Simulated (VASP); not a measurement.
YSb (rocksalt), PBE single-point calculation: the unnamed code's output and VASP's

```cif
data_structure
_symmetry_space_group_name_H-M 'P 1'
_symmetry_Int_Tables_number 1
_cell_length_a 4.3910
_cell_length_b 4.3910
_cell_length_c 4.3910
_cell_angle_alpha 60.000
_cell_angle_beta 60.000
_cell_angle_gamma 60.000
_cell_volume 59.87
loop_
_atom_site_label
_atom_site_type_symbol
_atom_site_fract_x
_atom_site_fract_y
_atom_site_fract_z
_atom_site_occupancy
Y1 Y 0.00000 0.00000 0.00000 1
Sb1 Sb 0.50000 0.50000 0.50000 1
```

The unnamed code printed

```
SCF 1 converged in 6 iterations: F = -10335.519581 eV  dr2 = 3.15e-8
  greatest PAW one-centre occupation: 0.995 electrons in one spin orbital (limit 2), on the Sb atom at site 1 (counted from 0), in its partial waves of l = 2
NSCF: frozen V_eff on 102 k-points
SCF converged after 6 iterations
Free energy (F): -10335.519581 eV
Harris-Foulkes:  -10335.519581 eV  (|F-HF|=3.52e-8)
Internal energy: -10335.518913 eV  (E = F + TS)
E sigma→0 (E₀):  -10335.519247 eV
Entropy (-TS):   -0.000668 eV (-0.334 meV/atom)
Fermi energy:    9.874253 eV
--- Per-component energies (eV) ---
  E_band       = -274.884699
  E_kinetic    = 512.887322
  E_local      = -2227.039648  (includes V_loc(G=0)·N_el)
  E_nonlocal   = 412.975094
  E_hartree    = 936.845222
  E_xc         = -312.585349
  E_vxc        = -296.526456  (∫ρ·V_xc dr)
  E_paw        = -7402.407857  (= ΣΔE_a)
  E_vpaw       = -550.864094  (= ΣTr[D̂ρ^β])
  E_aug_tail   = 0.000001  (compensation charges beyond the density's cutoff)
  E_ewald      = -2256.193699
  E_smearing   = -0.000668  (= −TS)
  E_closure    = -0.000000  (closes the sum)
  Σ components = -10335.519581   (vs F -10335.519581, Δ=0.00e0)
--- Forces (eV/Å), atoms counted from 1 ---
  atom   1  Y     -0.00000000     0.00000000     0.00000000
  atom   2  Sb     0.00000000    -0.00000000    -0.00000000
  max |Σ_I F_I| component: 1.08e-28 eV/Å
--- Stress (GPa, compression-positive) ---
       -0.139954      -0.000000       0.000000
       -0.000000      -0.139954      -0.000000
        0.000000      -0.000000      -0.139954
  P = ⅓ Tr σ = -0.1400 GPa (-1.400 kbar)
--- Band table (eV; the first three rows and the last of 29) ---
  k-point 0: bands = ["-33.0183", "-18.0723", "-18.0723", "-18.0407", "-18.0407", "-18.0407", "-12.9779", "-12.9779", "-12.9779", "0.0970", "10.6155", "10.6155", "10.6155", "11.0063", "11.0063", "11.0063", "11.5784"]
  k-point 1: bands = ["-33.0176", "-18.0732", "-18.0732", "-18.0406", "-18.0403", "-18.0403", "-12.9920", "-12.9767", "-12.9767", "0.2554", "9.2584", "9.7504", "9.7504", "11.2528", "11.2528", "11.4660", "12.6173"]
  k-point 2: bands = ["-33.0160", "-18.0756", "-18.0756", "-18.0404", "-18.0393", "-18.0393", "-13.0255", "-12.9739", "-12.9739", "0.6872", "7.6012", "8.8761", "8.8761", "11.7212", "11.7378", "11.7378", "14.1807"]
  k-point 28: bands = ["-33.0125", "-18.0755", "-18.0701", "-18.0391", "-18.0391", "-18.0354", "-13.0317", "-13.0317", "-13.0017", "1.4378", "7.5146", "7.5146", "7.6881", "12.2227", "12.2227", "12.6329", "13.4263"]
```

The two codes use different PAW datasets and cutoffs. VASP's cell holds 16 valence electrons and the unnamed code's 26. The unnamed code's stress includes a Pulay correction; VASP's doesn't. The unnamed code solved a whole band path, VASP its corner points and band edges.

Task: What does VASP give for the same cell and level of theory?

Result: gap between bands v and c -1.14 eV (bands overlap: a metal); least direct gap 0.32 eV; pressure -0.1 GPa.

From OUTCAR

```
k-points           NKPTS =     29   k-points in BZ     NKDIM =     29   number of bands    NBANDS=     15

   NELECT =      16.0000    total number of electrons

   dimension x,y,z NGX =    36 NGY =   36 NGZ =   36
   dimension x,y,z NGXF=    72 NGYF=   72 NGZF=   72

  energy-cutoff  :      520.00
  volume of cell :       59.87
      direct lattice vectors                 reciprocal lattice vectors
     0.000000000  3.104934828  3.104934828    -0.161033976  0.161033976  0.161033976
     3.104934828  0.000000000  3.104934828     0.161033976 -0.161033976  0.161033976
     3.104934828  3.104934828  0.000000000     0.161033976  0.161033976 -0.161033976

 k-points in reciprocal lattice and weights: KPOINTS created by Atomic Simulation Env
   0.00000000  0.00000000  0.00000000       0.002
   0.12500000  0.00000000  0.00000000       0.016
   0.25000000  0.00000000  0.00000000       0.016
   0.37500000  0.00000000  0.00000000       0.016
   0.50000000  0.00000000  0.00000000       0.008
   0.12500000  0.12500000  0.00000000       0.012
   0.25000000  0.12500000  0.00000000       0.047
   0.37500000  0.12500000  0.00000000       0.047
   ...

 E-fermi :   5.0271

 k-point     1 :       0.0000    0.0000    0.0000
  band No.  band energies     occupation
      1     -37.8900      2.00000
      2     -17.8444      2.00000
      3     -17.8444      2.00000
      4     -17.8444      2.00000
      5      -4.7472      2.00000
      6       5.7759      0.00000
      7       5.7759      0.00000
      8       5.7759      0.00000
      9       6.1478      0.00000
     10       6.1478      0.00000
     11       6.1478      0.00000
     12       6.7218      0.00000
     13       6.7218      0.00000
     14       8.9110      0.00000
     15      11.5931      0.00000

 k-point     2 :       0.1250    0.0000    0.0000
  band No.  band energies     occupation
      1     -37.8893      2.00000
      2     -17.8586      2.00000
      3     -17.8451      2.00000
      4     -17.8451      2.00000
      5      -4.5876      2.00000
      6       4.4108      2.00000
      7       4.9031      1.99594
      8       4.9031      1.99594
      9       6.3949      0.00000
     10       6.3949      0.00000
     11       6.6119      0.00000
     12       7.7671      0.00000
     13       7.7671      0.00000
     14       9.8820      0.00000
     15      12.0312      0.00000

 k-point     3 :       0.2500    0.0000    0.0000
  band No.  band energies     occupation
      1     -37.8877      2.00000
      2     -17.8925      2.00000
      3     -17.8466      2.00000
      4     -17.8466      2.00000
      5      -4.1525      2.00000
      6       2.7497      2.00000
      7       4.0269      2.00000
      8       4.0269      2.00000
      9       6.8653      0.00000
     10       6.8795      0.00000
     11       6.8795      0.00000
     12       9.3300      0.00000
     13       9.3300      0.00000
     14      10.8097      0.00000
     15      12.7064      0.00000

 k-point     4 :       0.3750    0.0000    0.0000
  band No.  band energies     occupation
      1     -37.8860      2.00000
      2     -17.9260      2.00000
      3     -17.8482      2.00000
      4     -17.8482      2.00000
      5      -3.6031      2.00000
      6       1.4387      2.00000
      7       3.4774      2.00000
      8       3.4774      2.00000
      9       7.3623      0.00000
     10       7.5327      0.00000
     11       7.5327      0.00000
     12       9.5849      0.00000
     13      10.7293      0.00000
     14      10.7293      0.00000
     15      12.2834      0.00000

 k-point     5 :       0.5000    0.0000    0.0000
  band No.  band energies     occupation
      1     -37.8854      2.00000
      2     -17.9397      2.00000
      3     -17.8488      2.00000
      4     -17.8488      2.00000
      5      -3.3141      2.00000
      6       0.8963      2.00000
      7       3.2913      2.00000
      8       3.2913      2.00000
      9       7.9144      0.00000
     10       7.9144      0.00000
     11       8.1587      0.00000
     12       8.3960      0.00000
     13      11.0720      0.00000
     14      11.0720      0.00000
     15      12.0093      0.00000

 k-point     6 :       0.1250    0.1250    0.0000
  band No.  band energies     occupation
      1     -37.8891      2.00000
      2     -17.8561      2.00000
      3     -17.8489      2.00000
      4     -17.8489      2.00000
      5      -4.5422      2.00000
      6       3.9883      2.00000
      7       5.0269      1.00541
      8       5.0269      1.00541
      9       5.8387      0.00000
     10       6.8236      0.00000
     11       7.1962      0.00000
     12       7.1962      0.00000
     13       7.7514      0.00000
     14      10.5051      0.00000
     15      12.2021      0.00000

 ...

  Total       -0.0426916     -0.0426916     -0.0426916      0.0000000      0.0000000      0.0000000
  in kB       -1.1425248     -1.1425248     -1.1425248      0.0000000      0.0000000      0.0000000
  external PRESSURE =      -1.1425248 kB  Pullay stress =       0.0000000 kB

 POSITION                                       TOTAL-FORCE (eV/Angst)
 -----------------------------------------------------------------------------------
      0.00000      0.00000      0.00000        -0.000000     -0.000000     -0.000000
      3.10493      3.10493      3.10493         0.000000      0.000000      0.000000
 -----------------------------------------------------------------------------------
    total drift:                               -0.000000      0.000000      0.000000

  FREE ENERGIE OF THE ION-ELECTRON SYSTEM (eV)
  ---------------------------------------------------
  free  energy   TOTEN  =       -12.9160294820 eV

  energy  without entropy=      -12.9153612668  energy(sigma->0) =      -12.91569537
```
